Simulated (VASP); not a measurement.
# From one sheet to two: 2H-WSe2 monolayer, part 5 of 6

What are the lattice, gap and band positions of 2H-WSe2 monolayer, and what does a second sheet change?

VASP 6.6.1, plane waves and PAW; the level of theory is named at each step.

So far. Step 12 (A rigid stacking): Energy at zero smearing: -32.80134 eV.

## 13. Relaxing the bilayer

Level of this step: optB86b-vdW, no spin polarisation; plane waves and PAW (W, Se) (VASP).

The lowest stacking relaxes at the monolayer's lattice.

File INCAR:

```
SYSTEM = WSe2
PREC = Normal
ENCUT = 350
EDIFF = 1E-07
NELM = 120
ISMEAR = 0
SIGMA = 0.03
LREAL = .FALSE.
ALGO = Fast
GGA = MK
AGGAC = 0
LUSE_VDW = .TRUE.
PARAM1 = 0.1234
PARAM2 = 1
LASPH = .TRUE.
NBANDS = 24
LORBIT = 11
LWAVE = .FALSE.
LCHARG = .FALSE.
KPAR = 4
IBRION = 2
NSW = 70
ISIF = 2
EDIFFG = -0.004
POTIM = 0.8
MAXMIX = 40
IDIPOL = 3
LDIPOL = .TRUE.
DIPOL = 0.5 0.5 0.5
```

File POSCAR:

```
WSe2
1.0
    3.2926296215      0.0000000000      0.0000000000
   -1.6463148108      2.8515008975      0.0000000000
    0.0000000000      0.0000000000     26.8443729584
W Se
2 4
Direct
    0.3333333300      0.6666666700      0.3794498500
    0.6666666700      0.3333333300      0.6205501500
    0.6666666700      0.3333333300      0.3166399200
    0.6666666700      0.3333333300      0.4422597800
    0.3333333300      0.6666666700      0.5577402200
    0.3333333300      0.6666666700      0.6833600800
```

File KPOINTS:

```
Automatic mesh
0
Gamma
12 12 1
0 0 0
```

Potentials, in the order of the species: W and Se (PBE family, release 64).

Started as:

```console
$ mpirun -np 4 vasp_std
```

Output:

```text
[... set-up lines as in an earlier step ...]
 entering main loop
       N       E                     dE             d eps       ncg     rms          rms(c)
[... 5 cycles as in an earlier step ...]
RMM:   6    -0.331745012139E+02    0.17161E+01   -0.74279E+00   962   0.108E+01    0.112E+01
RMM:   7    -0.328393166336E+02    0.33518E+00   -0.14818E+00   912   0.626E+00    0.723E+00
RMM:   8    -0.328402205619E+02   -0.90393E-03   -0.70865E-01   922   0.397E+00    0.175E+00
RMM:   9    -0.328378244327E+02    0.23961E-02   -0.15882E-01   978   0.222E+00    0.118E+00
RMM:  10    -0.328351422690E+02    0.26822E-02   -0.28829E-02   957   0.699E-01    0.128E+00
RMM:  11    -0.328344901241E+02    0.65214E-03   -0.97587E-03   985   0.380E-01    0.540E-01
RMM:  12    -0.328341644341E+02    0.32569E-03   -0.19769E-03  1055   0.175E-01    0.299E-01
RMM:  13    -0.328337243594E+02    0.44007E-03   -0.45546E-04   986   0.925E-02    0.178E-01
RMM:  14    -0.328335444667E+02    0.17989E-03   -0.27101E-04  1001   0.605E-02    0.688E-02
RMM:  15    -0.328334201337E+02    0.12433E-03   -0.50138E-05   959   0.371E-02    0.390E-02
RMM:  16    -0.328334384028E+02   -0.18269E-04   -0.20597E-05  1056   0.206E-02    0.335E-02
RMM:  17    -0.328334774516E+02   -0.39049E-04   -0.37187E-05   969   0.187E-02    0.255E-02
RMM:  18    -0.328334881930E+02   -0.10741E-04   -0.55213E-06   903   0.758E-03    0.170E-02
RMM:  19    -0.328335046449E+02   -0.16452E-04   -0.41295E-06   831   0.616E-03    0.643E-03
RMM:  20    -0.328335036213E+02    0.10236E-05   -0.49940E-06   903   0.597E-03    0.136E-03
RMM:  21    -0.328335131193E+02   -0.94980E-05   -0.88550E-07   705   0.342E-03    0.478E-03
RMM:  22    -0.328335209186E+02   -0.77993E-05   -0.13463E-06   722   0.286E-03    0.331E-03
RMM:  23    -0.328335223529E+02   -0.14342E-05   -0.28849E-07   616   0.149E-03    0.320E-03
RMM:  24    -0.328335233910E+02   -0.10381E-05   -0.30623E-07   622   0.145E-03    0.975E-04
RMM:  25    -0.328335234314E+02   -0.40356E-07   -0.19715E-08   442   0.662E-04
   1 F= -.32833523E+02 E0= -.32833523E+02  d E =-.328335E+02
 curvature:   0.00 expect dE= 0.000E+00 dE for cont linesearch  0.000E+00
 trial: gam= 0.00000 g(F)=  0.366E-03 g(S)=  0.000E+00 ort = 0.000E+00 (trialstep = 0.100E+01)
 search vector abs. value=  0.366E-03
 bond charge predicted
       N       E                     dE             d eps       ncg     rms          rms(c)
DAV:   1    -0.328334087746E+02    0.11462E-03   -0.75672E-02  1136   0.130E+00    0.652E-02
RMM:   2    -0.328334866348E+02   -0.77860E-04   -0.90545E-04   912   0.160E-01    0.480E-02
RMM:   3    -0.328334315865E+02    0.55048E-04   -0.27181E-04   925   0.828E-02    0.495E-02
RMM:   4    -0.328334388234E+02   -0.72369E-05   -0.68276E-05   927   0.379E-02    0.798E-03
RMM:   5    -0.328334452245E+02   -0.64011E-05   -0.21371E-05   982   0.206E-02    0.495E-03
RMM:   6    -0.328334450788E+02    0.14575E-06   -0.44149E-06   974   0.921E-03    0.211E-03
RMM:   7    -0.328334466486E+02   -0.15698E-05   -0.16049E-06   927   0.505E-03    0.201E-03
RMM:   8    -0.328334463492E+02    0.29937E-06   -0.27502E-07   634   0.243E-03    0.133E-03
RMM:   9    -0.328334465429E+02   -0.19363E-06   -0.89455E-08   576   0.132E-03    0.815E-04
RMM:  10    -0.328334467158E+02   -0.17292E-06   -0.46959E-08   538   0.995E-04    0.292E-04
RMM:  11    -0.328334467330E+02   -0.17189E-07   -0.20961E-08   440   0.634E-04
   2 F= -.32833447E+02 E0= -.32833447E+02  d E =0.766984E-04
[... from here on, the cycles between the ionic steps are left out ...]
   3 F= -.32833599E+02 E0= -.32833599E+02  d E =-.752110E-04
   4 F= -.32833713E+02 E0= -.32833713E+02  d E =-.114292E-03
   5 F= -.32834030E+02 E0= -.32834030E+02  d E =-.430873E-03
   6 F= -.32834552E+02 E0= -.32834552E+02  d E =-.953069E-03
   7 F= -.32835210E+02 E0= -.32835210E+02  d E =-.161133E-02
   8 F= -.32835105E+02 E0= -.32835105E+02  d E =-.150598E-02
   9 F= -.32835383E+02 E0= -.32835383E+02  d E =-.178391E-02
  10 F= -.32833470E+02 E0= -.32833470E+02  d E =0.191253E-02
  11 F= -.32835394E+02 E0= -.32835394E+02  d E =-.113076E-04
  12 F= -.32835138E+02 E0= -.32835138E+02  d E =0.255405E-03
 trial-energy change:    0.000255  1 .order    0.000250   -0.000053    0.000552
 step:   0.4422(harm=  0.4659)  dis= 0.00029  next Energy=   -32.835396 (dE=-0.223E-05)
 bond charge predicted
       N       E                     dE             d eps       ncg     rms          rms(c)
DAV:   1    -0.328352996597E+02   -0.16128E-03   -0.23303E-02   912   0.732E-01    0.728E-02
RMM:   2    -0.328353737648E+02   -0.74105E-04   -0.94176E-04   912   0.179E-01    0.149E-02
RMM:   3    -0.328353916561E+02   -0.17891E-04   -0.12808E-04   957   0.635E-02    0.648E-03
RMM:   4    -0.328353951623E+02   -0.35062E-05   -0.25271E-05  1016   0.269E-02    0.309E-03
RMM:   5    -0.328353958275E+02   -0.66529E-06   -0.61853E-06  1054   0.119E-02    0.259E-03
RMM:   6    -0.328353958765E+02   -0.48976E-07   -0.10489E-06   773   0.466E-03    0.224E-03
RMM:   7    -0.328353957065E+02    0.17001E-06   -0.13439E-07   595   0.183E-03    0.207E-03
RMM:   8    -0.328353954839E+02    0.22265E-06   -0.88606E-08   578   0.138E-03    0.146E-03
RMM:   9    -0.328353954234E+02    0.60517E-07   -0.26544E-08   544   0.791E-04
  13 F= -.32835395E+02 E0= -.32835395E+02  d E =-.156179E-05
 curvature:  -0.29 expect dE=-0.340E-07 dE for cont linesearch -0.399E-08
 trial: gam=-0.01647 g(F)=  0.115E-06 g(S)=  0.000E+00 ort = 0.416E-06 (trialstep = 0.431E+01)
 search vector abs. value=  0.105E-06
 reached required accuracy - stopping structural energy minimisation
```

The job ended after 11 min (4 MPI ranks of AMD EPYC 7R43, shared host; peak memory 1.6 GiB).

OUTCAR, selected parts (step 13):

```text
   NELECT =      36.0000    total number of electrons

 E-fermi :  -0.1229

 k-point     1 :       0.0000    0.0000    0.0000
  band No.  band energies     occupation
    ...
     14      -1.5232      2.00000
     15      -1.4985      2.00000
     16      -1.4985      2.00000
     17      -0.9297      2.00000
     18      -0.2953      2.00000
     19       2.5922      0.00000
     20       2.5922      0.00000
     21       2.6310      0.00000
     22       2.6310      0.00000
     23       2.7243      0.00000
    ...

Total vdW correction in eV:      5.7330891

  Total        0.0872256      0.0872256     -0.1248636     -0.0000000      0.0000000      0.0000000
  in kB        0.5544789      0.5544789     -0.7937370     -0.0000000      0.0000000      0.0000000
  external PRESSURE =       0.1050736 kB  Pullay stress =       0.0000000 kB

 POSITION                                       TOTAL-FORCE (eV/Angst)
 -----------------------------------------------------------------------------------
     -0.00000      1.90100     10.14052        -0.000000      0.000000     -0.000047
      1.64631      0.95050     16.70385         0.000000     -0.000000      0.000047
      1.64631      0.95050      8.45488         0.000000     -0.000000     -0.000113
      1.64631      0.95050     11.82888         0.000000      0.000000      0.000856
     -0.00000      1.90100     15.01550        -0.000000      0.000000     -0.000856
     -0.00000      1.90100     18.38949        -0.000000      0.000000      0.000113
 -----------------------------------------------------------------------------------
    total drift:                                0.000000      0.000000     -0.000000

  FREE ENERGIE OF THE ION-ELECTRON SYSTEM (eV)
  ---------------------------------------------------
  free  energy   TOTEN  =       -32.8353954234 eV

  energy  without entropy=      -32.8353954234  energy(sigma->0) =      -32.83539542

Total vdW correction in eV:      5.7330821

 vacuum level on the upper side and lower side of the slab         4.344         4.344

[... 9 parts as in an earlier step ...]

[... 10 further parts left out ...]
```

The steps of the relaxation:

```tsv
step	energy less that of the first step (eV)	largest force (eV/Å)
1	0.0000	0.0486
2	0.0001	0.0636
3	-0.0001	0.0207
4	-0.0002	0.0202
5	-0.0005	0.0187
6	-0.0010	0.0159
7	-0.0017	0.0111
8	-0.0016	0.0265
9	-0.0019	0.0152
10	0.0001	0.1790
11	-0.0019	0.0060
12	-0.0016	0.0634
13	-0.0019	0.0009
```

The atoms that moved most (Å):

```tsv
atom	dx	dy	dz	length
W2	0.000	0.000	0.046	0.046
W1	0.000	0.000	-0.046	0.046
Se3	0.000	0.000	-0.045	0.045
Se6	0.000	0.000	0.045	0.045
Se4	0.000	0.000	-0.043	0.043
Se5	0.000	0.000	0.043	0.043
```

The relaxed structure:

```cif
data_structure
_symmetry_space_group_name_H-M 'P 1'
_symmetry_Int_Tables_number 1
_cell_length_a 3.2926
_cell_length_b 3.2926
_cell_length_c 26.8444
_cell_angle_alpha 90.000
_cell_angle_beta 90.000
_cell_angle_gamma 120.000
_cell_volume 252.04
loop_
_atom_site_label
_atom_site_type_symbol
_atom_site_fract_x
_atom_site_fract_y
_atom_site_fract_z
_atom_site_occupancy
W1 W 0.33333 0.66667 0.37775 1
W2 W 0.66667 0.33333 0.62225 1
Se3 Se 0.66667 0.33333 0.31496 1
Se4 Se 0.66667 0.33333 0.44065 1
Se5 Se 0.33333 0.66667 0.55935 1
Se6 Se 0.33333 0.66667 0.68504 1
```

This step gave:

```
electronic cycles              : 166
free energy (TOTEN)            : -32.84 eV
Fermi energy                   : -0.1229 eV
dipole moment                  : 0, 0, 0 e·Å
gap on the k-mesh              : 1.366 eV
least direct gap on the k-mesh : 1.593 eV
```

The run ended after 13 ionic steps, 0.002 eV below its first step, once the forces on the free atoms met EDIFFG = -0.004.

## 14. Levels and bands of the bilayer

The same static run as for one sheet shows what the neighbour does to the levels.

Changes to INCAR since step 13:

```diff
@@ -3,3 +3,3 @@
 ENCUT = 350
-EDIFF = 1E-07
+EDIFF = 1E-06
 NELM = 120
@@ -20,8 +20,2 @@
 KPAR = 4
-IBRION = 2
-NSW = 70
-ISIF = 2
-EDIFFG = -0.004
-POTIM = 0.8
-MAXMIX = 40
 IDIPOL = 3
@@ -29 +23,4 @@
 DIPOL = 0.5 0.5 0.5
+LVHAR = .TRUE.
+LVACPOTAV = .TRUE.
+NEDOS = 1500
```

File POSCAR:

```
WSe2
1.0
    3.2926296215      0.0000000000      0.0000000000
   -1.6463148108      2.8515008975      0.0000000000
    0.0000000000      0.0000000000     26.8443729584
W Se
2 4
Direct
    0.3333333300      0.6666666700      0.3777522625
    0.6666666700      0.3333333300      0.6222477375
    0.6666666700      0.3333333300      0.3149591232
    0.6666666700      0.3333333300      0.4406464309
    0.3333333300      0.6666666700      0.5593535691
    0.3333333300      0.6666666700      0.6850408768
```

KPOINTS is that of step 13.

File KPOINTS_OPT:

```
Line mode
14
Line-mode
Reciprocal
  0.00000000   0.00000000   0.00000000 GAMMA
  0.50000000   0.00000000   0.00000000 M

  0.50000000   0.00000000   0.00000000 M
  0.33333333   0.33333333   0.00000000 K

  0.33333333   0.33333333   0.00000000 K
  0.00000000   0.00000000   0.00000000 GAMMA
```

Started as:

```console
$ mpirun -np 4 vasp_std
```

Output:

```text
[... set-up lines as in an earlier step ...]
 entering main loop
       N       E                     dE             d eps       ncg     rms          rms(c)
DAV:   1     0.219234031953E+03    0.21923E+03   -0.11199E+04   912   0.873E+02
DAV:   2    -0.123810003160E+02   -0.23162E+03   -0.22510E+03  1384   0.205E+02
DAV:   3    -0.343658767475E+02   -0.21985E+02   -0.21845E+02  1184   0.705E+01
DAV:   4    -0.348843807387E+02   -0.51850E+00   -0.51628E+00  1288   0.122E+01
DAV:   5    -0.348967369569E+02   -0.12356E-01   -0.12349E-01  1184   0.176E+00    0.312E+01
RMM:   6    -0.331778990726E+02    0.17188E+01   -0.74668E+00  1012   0.108E+01    0.111E+01
RMM:   7    -0.328410661241E+02    0.33683E+00   -0.15090E+00   957   0.631E+00    0.726E+00
RMM:   8    -0.328422044917E+02   -0.11384E-02   -0.71694E-01  1026   0.400E+00    0.180E+00
RMM:   9    -0.328398576319E+02    0.23469E-02   -0.16248E-01  1139   0.223E+00    0.116E+00
RMM:  10    -0.328370430252E+02    0.28146E-02   -0.29521E-02  1156   0.710E-01    0.130E+00
RMM:  11    -0.328364037596E+02    0.63927E-03   -0.99827E-03  1191   0.388E-01    0.543E-01
RMM:  12    -0.328360808272E+02    0.32293E-03   -0.19146E-03  1274   0.173E-01    0.311E-01
RMM:  13    -0.328355766910E+02    0.50414E-03   -0.46154E-04  1202   0.918E-02    0.181E-01
RMM:  14    -0.328353605366E+02    0.21615E-03   -0.26999E-04  1217   0.597E-02    0.736E-02
RMM:  15    -0.328352918337E+02    0.68703E-04   -0.47894E-05  1158   0.356E-02    0.395E-02
RMM:  16    -0.328353233345E+02   -0.31501E-04   -0.20724E-05  1178   0.193E-02    0.337E-02
RMM:  17    -0.328353700002E+02   -0.46666E-04   -0.30698E-05  1002   0.173E-02    0.234E-02
RMM:  18    -0.328353812828E+02   -0.11283E-04   -0.46310E-06   888   0.795E-03    0.165E-02
RMM:  19    -0.328353871593E+02   -0.58765E-05   -0.36891E-06   841   0.775E-03    0.400E-03
RMM:  20    -0.328353813990E+02    0.57603E-05   -0.34065E-06   820   0.533E-03    0.299E-03
RMM:  21    -0.328353883423E+02   -0.69432E-05   -0.99604E-07   724   0.438E-03    0.305E-03
RMM:  22    -0.328353931330E+02   -0.47908E-05   -0.14270E-06   731   0.373E-03    0.355E-03
RMM:  23    -0.328353957348E+02   -0.26018E-05   -0.13383E-06   636   0.264E-03    0.128E-03
RMM:  24    -0.328353957602E+02   -0.25342E-07   -0.10834E-07   485   0.176E-03
 [... a notice as in an earlier step ...]

   1 F= -.32835396E+02 E0= -.32835396E+02  d E =-.480377E-11
 Start KPOINTS_OPT (optional k-point list driver)
k-point batch [1-19\42]
       N       E                     dE             ncg
DAV:   1     0.794607355729E+03   -0.11322E+05      912
DAV:   2    -0.335614719747E+04   -0.41508E+04     1384
DAV:   3    -0.377345216217E+04   -0.41730E+03     1176
DAV:   4    -0.378588807544E+04   -0.12436E+02     1360
DAV:   5    -0.378615288730E+04   -0.26481E+00     1256
DAV:   6    -0.378616070193E+04   -0.78146E-02     1392
DAV:   7    -0.378616089275E+04   -0.19082E-03     1288
DAV:   8    -0.378616089822E+04   -0.54708E-05     1000
DAV:   9    -0.378616089861E+04   -0.38702E-06      840
[...]
k-point batch [39-42\42]
       N       E                     dE             ncg
DAV:   1     0.138580788455E+05   -0.22249E+02      192
DAV:   2     0.130446257276E+05   -0.81345E+03      288
DAV:   3     0.129537456632E+05   -0.90880E+02      248
DAV:   4     0.129505299380E+05   -0.32157E+01      312
DAV:   5     0.129504714066E+05   -0.58531E-01      272
DAV:   6     0.129504691544E+05   -0.22522E-02      304
DAV:   7     0.129504691244E+05   -0.30052E-04      272
DAV:   8     0.129504691235E+05   -0.87334E-06      232
```

Elapsed: 1.8 min, on 4 MPI ranks; peak memory 1.6 GiB.

(Part 5 of 6 ends here.)

[Lines on the potential files, build, host, timing and source positions are cut from VASP's logs without a mark.]

[Logs are printed without paths, hosts, clocks, repeated set-up lines and the standing remarks that a program may print on its own settings, such as how far it seeks lower states.]

[Hosts, paths, dates, database ids (printed as entryN), source tags and the programs' standing remarks are cut or masked in the printed files.]

[Runs that stopped without an error message from VASP are left out.]

[In band tables of VASP the shares of atoms and orbitals are scaled to a sum of 1 inside the atoms' spheres.]
